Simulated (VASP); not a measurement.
Level of theory: PBE GGA, VASP's PBE PAW potentials (set 64) (plane waves; VASP 6.6.1).

VASP ran on this input.

File KPOINTS:
```
Automatic mesh
0
Gamma
8 8 8
0 0 0
```

### INCAR
```
ALGO=Normal
EDIFF=1E-7
ENCUT=480
GGA=PE
ISIF=2
ISMEAR=0
LASPH=.True.
LCHARG=.False.
LREAL=.False.
LWAVE=.False.
NELM=100
PREC=Accurate
SIGMA=0.05
SYSTEM=Si
```

**POSCAR**
```
Si
5.4684140
 -0.0050000002   0.5000000200   0.5000000200
  0.4950000197   0.0000000000   0.4950000197
  0.5000000200   0.5000000200  -0.0050000002
Si
2
Direct
  0.0000000000   0.0000000000   0.0000000000
  0.2500000000   0.2500000000   0.2500000000
```

POTCAR, in this order: Si (PBE.64 set). Program: vasp_std.

Question: What does the run give for the energy per atom (σ→0), largest force?

Answer: 
```
Item                           Result
---------------------  --------------
energy per atom (σ→0)  -5.421 eV/atom
largest force              0.180 eV/Å
```

**OSZICAR**
```
...
DAV:   7    -0.108396843798E+02    0.54067E-01   -0.14787E-01  1936   0.215E+00    0.177E-01
DAV:   8    -0.108407894298E+02   -0.11050E-02   -0.40819E-03  1728   0.484E-01    0.761E-02
DAV:   9    -0.108409814516E+02   -0.19202E-03   -0.19562E-04  2208   0.112E-01    0.573E-02
DAV:  10    -0.108410109936E+02   -0.29542E-04   -0.30916E-05  1832   0.410E-02    0.650E-03
DAV:  11    -0.108410117360E+02   -0.74236E-06   -0.17430E-06  2320   0.945E-03    0.349E-03
DAV:  12    -0.108410122247E+02   -0.48872E-06   -0.59611E-07  1784   0.617E-03    0.547E-04
DAV:  13    -0.108410121764E+02    0.48319E-07   -0.12760E-08  1304   0.872E-04
   1 F= -.10841012E+02 E0= -.10841012E+02  d E =-.240250E-16
```

The compound is Si in the diamond structure. This cell was strained or had an atom moved on purpose.
